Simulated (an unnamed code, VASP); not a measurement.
# Cross-check of Zr3N2F2 between VASP and the unnamed code, part 2 of 2

Aim: how closely do two programs agree when they are given the same cell, functional and k mesh? Of the first pair: The structure shown is the start of the unnamed-code relaxation below; VASP solves that cell, so the two are compared at the walk's first step.

VASP 6.6.1 and the unnamed code.

So far: The structure; the unnamed code: relaxation, PBE; VASP: single point, PBE, start cell, pair 1.

## 3. VASP: single point, PBE, start cell, pair 1 (continued)

Level of this step: PBE; plane waves and PAW (F, Zr_sv, N) (VASP).

Numbers of over 12 decimals in the logs are rounded to 6 here.

OUTCAR, selected parts (step 3):

```text
ion  position               nearest neighbor table
   1  0.667  0.333  0.664-   3 2.28   3 2.28   3 2.28
   2  0.667  0.333  0.336-   5 2.28   5 2.28   5 2.28
   3  0.333  0.667  0.608-   6 2.25   6 2.25   6 2.25   1 2.28   1 2.28   1 2.28   4 3.06   4 3.06
                             4 3.06
   4  0.667  0.333  0.500-   7 2.25   6 2.25   6 2.25   7 2.25   7 2.25   6 2.25   3 3.06   5 3.06
                             5 3.06   3 3.06   3 3.06   5 3.06
   5  0.000  0.000  0.392-   7 2.25   7 2.25   7 2.25   2 2.28   2 2.28   2 2.28   4 3.06   4 3.06
                             4 3.06
   6  0.000  0.000  0.554-   3 2.25   4 2.25   4 2.25   3 2.25   4 2.25   3 2.25
   7  0.333  0.667  0.446-   5 2.25   4 2.25   5 2.25   4 2.25   4 2.25   5 2.25

  LATTYP: Found a hexagonal cell.
 ALAT       =     3.3000000000
 C/A-ratio  =     6.7575757576

 Subroutine GETGRP returns: Found 12 space group operations
 (whereof  6 operations were pure point group operations)

The static configuration has the point symmetry C_3v.
 The point group associated with its full space group is D_3d.

 Found     19 irreducible k-points:

   k-points           NKPTS =     19   k-points in BZ     NKDIM =     19   number of bands    NBANDS=     37

   dimension x,y,z NGX =    28 NGY =   28 NGZ =  168
   dimension x,y,z NGXF=    56 NGYF=   56 NGZF=  336

   ENCUT  =  520.0 eV  38.22 Ry    6.18 a.u.   6.14  6.14 41.46*2*pi/ulx,y,z

   NELECT =      60.0000    total number of electrons

 k-points in reciprocal lattice and weights: Automatic mesh
   0.00000000  0.00000000  0.00000000       0.007
   0.08333333  0.00000000  0.00000000       0.042
   0.16666667  0.00000000  0.00000000       0.042
   0.25000000  0.00000000  0.00000000       0.042
   0.33333333  0.00000000  0.00000000       0.042
   0.41666667  0.00000000  0.00000000       0.042
   0.50000000  0.00000000  0.00000000       0.021
   0.08333333  0.08333333  0.00000000       0.042
   0.16666667  0.08333333  0.00000000       0.083
[...]
0.33333333  0.25000000  0.00000000       0.083
   0.33333333  0.33333333  0.00000000       0.014

 average (electrostatic) potential at core
       1 -80.1305       2 -80.1305       3 -82.3281       4 -81.4147       5 -82.3281
       6 -67.2906       7 -67.2906

 E-fermi :   2.5729

 k-point     1 :       0.0000    0.0000    0.0000
  band No.  band energies     occupation
    ...
     26      -1.8836      2.00000
     27      -1.7033      2.00000
     28      -1.7033      2.00000
     29       1.7954      2.00000
     30       1.7954      2.00000
     31       2.7919      0.02475
     32       2.9298      0.00159
     33       3.1522      0.00002
     34       3.1522      0.00002
     35       3.7671      0.00000
    ...

 k-point     2 :       0.0833    0.0000    0.0000
  band No.  band energies     occupation
    ...
     27      -1.8356      2.00000
     28      -1.7768      2.00000
     29       1.5806      2.00000
     30       1.9620      1.99999
     31       2.5610      1.11858
     32       3.0908      0.00006
     33       3.2004      0.00001
     34       3.2626      0.00000
     35       3.9630      0.00000
     36       4.1165      0.00000
    ...

 k-point     3 :       0.1667    0.0000    0.0000
  band No.  band energies     occupation
    ...
     27      -1.9247      2.00000
     28      -1.8214      2.00000
     29       1.0382      2.00000
     30       2.3734      1.96367
     31       2.4189      1.91219
     32       3.0707      0.00009
     33       3.5311      0.00000
     34       3.5785      0.00000
     35       4.0635      0.00000
     36       4.4245      0.00000
    ...

  Total        1.0109392      1.0109393      7.6115482      0.0000000     -0.0000000      0.0000000
  in kB        7.7014451      7.7014460     57.9856038      0.0000000     -0.0000000      0.0000000
  external PRESSURE =      24.4628317 kB  Pullay stress =       0.0000000 kB

  energy-cutoff  :      520.00
  volume of cell :      210.31
      direct lattice vectors                 reciprocal lattice vectors
     3.300000000  0.000000000  0.000000000     0.303030303  0.174954617  0.000000000
    -1.650000000  2.857884000  0.000000000     0.000000000  0.349909234  0.000000000
     0.000000000  0.000000000 22.300000000     0.000000000  0.000000000  0.044843049

 POSITION                                       TOTAL-FORCE (eV/Angst)
 -----------------------------------------------------------------------------------
      1.65000      0.95263     14.80000         0.000000      0.000000      0.863808
      1.65000      0.95263      7.50000        -0.000000     -0.000000     -0.863808
     -0.00000      1.90526     13.55000        -0.000000     -0.000000     -0.445078
      1.65000      0.95263     11.15000        -0.000000     -0.000000      0.000000
      0.00000      0.00000      8.75000         0.000000      0.000000      0.445078
      0.00000      0.00000     12.35000        -0.000000     -0.000000      1.492926
     -0.00000      1.90526      9.95000        -0.000000     -0.000000     -1.492926
 -----------------------------------------------------------------------------------
    total drift:                                0.000001     -0.000001     -0.000007

  FREE ENERGIE OF THE ION-ELECTRON SYSTEM (eV)
  ---------------------------------------------------
  free  energy   TOTEN  =       -61.1250130588 eV

  energy  without entropy=      -61.0971725858  energy(sigma->0) =      -61.11109282

 total charge
# of ion       s       p       d       tot
------------------------------------------
    1        1.736   4.362   0.000   6.098
    2        1.736   4.362   0.000   6.098
    3        2.145   5.997   1.722   9.865
    4        2.167   6.040   1.784   9.991
    5        2.145   5.997   1.722   9.865
    6        1.244   2.495   0.000   3.740
    7        1.244   2.495   0.000   3.740
--------------------------------------------------
tot         12.419  31.749   5.229  49.397

[... 3 further parts left out ...]
```

## 4. Side by side

Known differences besides the potentials themselves: the cutoff is 420 eV in the unnamed code and 520 eV in VASP. Total energies have different zeros and are not compared.

Forces (eV/Å; atoms numbered as in POSCAR):

```
atom       unnamed x, y, z          VASP x, y, z
  F1   0.000, 0.000, 0.841   0.000, 0.000, 0.864
  F2  0.000, 0.000, -0.841  0.000, 0.000, -0.864
 Zr3  0.000, 0.000, -0.445  0.000, 0.000, -0.445
 Zr4   0.000, 0.000, 0.000   0.000, 0.000, 0.000
 Zr5   0.000, 0.000, 0.445   0.000, 0.000, 0.445
  N6   0.000, 0.000, 1.490   0.000, 0.000, 1.493
  N7  0.000, 0.000, -1.490  0.000, 0.000, -1.493
```

The forces differ by 7.1 meV/Å r.m.s., which is 1.3 % of the r.m.s. force of 0.550 eV/Å (both taken over all components). Where the cell holds vacuum, a pressure given here is an average over it and none of the material.

## 5. The unnamed code: relaxation, PBE

This run makes the geometry at which the two programs are then compared.

The structure compared here is the end of the unnamed-code relaxation.

This is the run of step 2 again, met here at its other cell.

## 6. VASP: single point, PBE, cell relaxed in part, pair 2

The same cell, functional, mesh and smearing now go to VASP, with its own data sets.

INCAR

```
SYSTEM = Zr3N2F2
PREC = Accurate
ENCUT = 600
EDIFF = 1E-06
NELM = 120
ISMEAR = -1
SIGMA = 0.05
LREAL = .FALSE.
ALGO = Normal
GGA = PE
NBANDS = 37
LASPH = .TRUE.
LORBIT = 11
LWAVE = .FALSE.
LCHARG = .FALSE.
ISIF = 2
GGA_COMPAT = .FALSE.
KPAR = 2
```

POSCAR

```
Zr3N2F2
1.0
    3.2412786765      0.0000000000      0.0000000000
   -1.6206393383      2.8070296746      0.0000000000
    0.0000000000      0.0000000000     22.3000000000
F Zr N
2 3 2
Direct
    0.6666666667      0.3333333333      0.6756547391
    0.6666666667      0.3333333333      0.3243452609
    0.3333333333      0.6666666667      0.6146369703
    0.6666666667      0.3333333333      0.5000000000
    0.0000000000      0.0000000000      0.3853630297
    0.0000000000      0.0000000000      0.5608750038
    0.3333333333      0.6666666667      0.4391249962
```

KPOINTS

```
Automatic mesh
0
Gamma
12 12 1
0 0 0
```

Potentials, in the order of the species: F, Zr_sv and N (PBE family, release 64).

Launch:

```sh
$ mpirun -np 2 vasp_std
```

The program printed:

```text
[... set-up lines as in an earlier step ...]
 entering main loop
       N       E                     dE             d eps       ncg     rms          rms(c)
DAV:   1     0.716249944146E+03    0.71625E+03   -0.34003E+04  1518   0.165E+03
DAV:   2    -0.339982324029E+01   -0.71965E+03   -0.70748E+03  1745   0.462E+02
DAV:   3    -0.662788068013E+02   -0.62879E+02   -0.62300E+02  1952   0.126E+02
DAV:   4    -0.716032244960E+02   -0.53244E+01   -0.53105E+01  2580   0.316E+01
[...]
DAV:  23    -0.615044447674E+02   -0.18834E-05   -0.58371E-08   997   0.945E-04    0.273E-04
DAV:  24    -0.615044457892E+02   -0.10218E-05   -0.63021E-08  1016   0.754E-04    0.178E-04
DAV:  25    -0.615044460108E+02   -0.22155E-06   -0.19492E-08   997   0.585E-04
   1 F= -.61504446E+02 E0= -.61497141E+02  d E =-.146100E-01
```

OUTCAR, selected parts (step 6):

```text
  Total        0.0357743      0.0357743     -0.0150554     -0.0000000      0.0000000     -0.0000000
  in kB        0.2824968      0.2824968     -0.1188874     -0.0000000      0.0000000     -0.0000000
  external PRESSURE =       0.1487020 kB  Pullay stress =       0.0000000 kB

 POSITION                                       TOTAL-FORCE (eV/Angst)
 -----------------------------------------------------------------------------------
      1.62064      0.93568     15.06710        -0.000000      0.000000      0.019993
      1.62064      0.93568      7.23290         0.000000     -0.000000     -0.019993
     -0.00000      1.87135     13.70640        -0.000000      0.000000      0.003771
      1.62064      0.93568     11.15000         0.000000      0.000000      0.000000
      0.00000      0.00000      8.59360         0.000000     -0.000000     -0.003771
      0.00000      0.00000     12.50751        -0.000000      0.000000     -0.000793
     -0.00000      1.87135      9.79249        -0.000000      0.000000      0.000793
 -----------------------------------------------------------------------------------
    total drift:                               -0.000001      0.000001      0.000006

  FREE ENERGIE OF THE ION-ELECTRON SYSTEM (eV)
  ---------------------------------------------------
  free  energy   TOTEN  =       -61.5044460108 eV

  energy  without entropy=      -61.4898360563  energy(sigma->0) =      -61.49714103

[... 1 part as in an earlier step ...]

[... 2 further parts left out ...]
[key lines of the parts left out:]
E-fermi :   2.4002
```

## 7. Side by side

What differs besides the data sets and the points named for the pairs above, as far as they apply: the cutoff is 420 eV in the unnamed code and 600 eV in VASP; the unnamed code's pressure holds a Pulay correction, VASP's none. Total energies have different zeros and are not compared.

Both answers:

```csv
quantity,unnamed code,VASP,difference
pressure (GPa),0.00,0.01,-0.02
```

The largest component of a force difference here is 20 meV/Å. Where the cell holds vacuum, a pressure given here is an average over it and none of the material.

## 8. Results

| Property | Result |
| --- | --- |
| r.m.s. force difference (single point, PBE, start cell, pair 1) | 1.3 % of the r.m.s. force |
| difference in pressure (single point, PBE, cell relaxed in part, pair 2) | -0.017 GPa |
| r.m.s. force difference (single point, PBE, cell relaxed in part, pair 2) | 6.2 meV/Å |

**Reading.** The r.m.s. force difference is 6.2 meV/Å (single point, PBE, cell relaxed in part, pair 2), within the 12 meV/Å picked in this series as the mark of a large difference. Such differences can come from data sets, numerical settings and the points named under the comparisons, not from the functional's error against experiment.

[Lines on the potential files, build, host, timing and source positions are cut from VASP's logs without a mark.]

[Logs are printed without paths, hosts, clocks, repeated set-up lines and the standing remarks that a program may print on its own settings, such as how far it seeks lower states.]

[Hosts, paths, dates, database ids (printed as entryN), source tags and the programs' standing remarks are cut or masked in the printed files.]

[VASP runs that did not converge can be left out without a line of their own.]
